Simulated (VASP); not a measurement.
OSZICAR of a VASP run on CsI (CsCl type):

### OSZICAR
```
       N       E                     dE             d eps       ncg     rms          rms(c)
DAV:   1     0.937423367346E+02    0.93742E+02   -0.63006E+03   480   0.110E+03
DAV:   2     0.543050478485E+01   -0.88312E+02   -0.83403E+02   724   0.166E+02
DAV:   3    -0.135320619003E+01   -0.67837E+01   -0.67679E+01   612   0.528E+01
DAV:   4    -0.144120762413E+01   -0.88001E-01   -0.87977E-01   588   0.756E+00
DAV:   5    -0.144223825929E+01   -0.10306E-02   -0.10306E-02   616   0.824E-01    0.136E+00
DAV:   6    -0.131464691151E+01    0.12759E+00   -0.17423E-01   536   0.192E+00    0.971E-01
DAV:   7    -0.128557959785E+01    0.29067E-01   -0.12902E-01   556   0.171E+00    0.502E-01
DAV:   8    -0.128682544085E+01   -0.12458E-02   -0.82138E-03   540   0.613E-01    0.705E-02
DAV:   9    -0.128695881755E+01   -0.13338E-03   -0.84089E-04   564   0.184E-01    0.653E-02
DAV:  10    -0.128700756989E+01   -0.48752E-04   -0.78120E-05   548   0.655E-02    0.116E-02
DAV:  11    -0.128700563345E+01    0.19364E-05   -0.21808E-05   564   0.251E-02    0.352E-03
DAV:  12    -0.128700587983E+01   -0.24639E-06   -0.17726E-06   564   0.991E-03    0.136E-03
DAV:  13    -0.128700590221E+01   -0.22379E-07   -0.46541E-08   396   0.162E-03
   1 F= -.12870059E+01 E0= -.12870059E+01  d E =-.106191E-17
```

Question: Which electronic solver shows in the log?

Answer: It is blocked Davidson (ALGO = Normal, or the opening steps of other solvers). The INCAR had ALGO = Normal.

Question: Can the final energy be trusted as converged?

Answer: The run converged. It stopped with EDIFF = 1E-7, NELM = 100 (rev-vdW-DF2, plane waves, VASP's PBE PAW potentials (set 64)).

The compound is CsI in the CsCl type structure. This cell is one point of a volume scan, at 1.03 of the reference volume.
